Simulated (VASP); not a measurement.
Level of theory: PBE GGA, VASP's PBE PAW potentials (set 64) (plane waves; VASP).

The input files of a VASP run:

KPOINTS:
```
Automatic
0
Gamma
  9 9 5
0 0 0
```

INCAR:
```
SYSTEM = SiC
PREC = Accurate; ENCUT = 620; LREAL = .FALSE.
LASPH = .TRUE.
EDIFF = 1E-6; NELM = 100; ALGO = Normal
ISMEAR = 0; SIGMA = 0.05
GGA = PE
IBRION = 2; NSW = 40; ISIF = 3
EDIFFG = -0.02; PSTRESS = 450
LWAVE = .FALSE.; LCHARG = .FALSE.
```

**POSCAR**
```
SiC
1
    1.4676327744    -2.5420142633    -0.0000000000
    1.4676327744     2.5420142633     0.0000000000
    0.0000000000     0.0000000000     4.8128423586
Si C
2 2
Direct
  0.6666670000   0.3333330000   0.4996232787
  0.3333330000   0.6666670000   0.9996232787
  0.6666670000   0.3333330000   0.8753767213
  0.3333330000   0.6666670000   0.3753767213
```

POTCAR, in this order: Si C (PBE.64 set). Program: vasp_std.

Question: Predict the energy per atom (σ→0) and band gap (on the k-mesh).

Answer: 
| Quantity | Value |
|---|---|
| energy per atom (σ→0) | -7.339 eV/atom |
| band gap (on the k-mesh) | 2.01 eV |

**OSZICAR**
```
...
DAV:   6    -0.295844510021E+02    0.43760E+01   -0.11470E+01  1036   0.227E+01    0.681E+00
DAV:   7    -0.293745557454E+02    0.20990E+00   -0.12969E+00  1080   0.782E+00    0.280E+00
DAV:   8    -0.293565730665E+02    0.17983E-01   -0.57932E-02  1028   0.183E+00    0.544E-01
DAV:   9    -0.293559008843E+02    0.67218E-03   -0.56907E-03  1084   0.601E-01    0.128E-01
DAV:  10    -0.293560997561E+02   -0.19887E-03   -0.49829E-04  1036   0.171E-01    0.495E-02
DAV:  11    -0.293561103049E+02   -0.10549E-04   -0.51357E-05  1064   0.622E-02    0.125E-02
DAV:  12    -0.293561111814E+02   -0.87648E-06   -0.36158E-06  1032   0.139E-02
   1 F= -.19269879E+02 E0= -.19269879E+02  d E =-.192699E+02
```

The compound is SiC in the wurtzite structure, the rare 2H polytype. It was relaxed first under an external pressure of 45 GPa. With PSTRESS set, F and E0 in the last line of OSZICAR include the pressure–volume term, so they are enthalpies; the energy per atom leaves that term out.
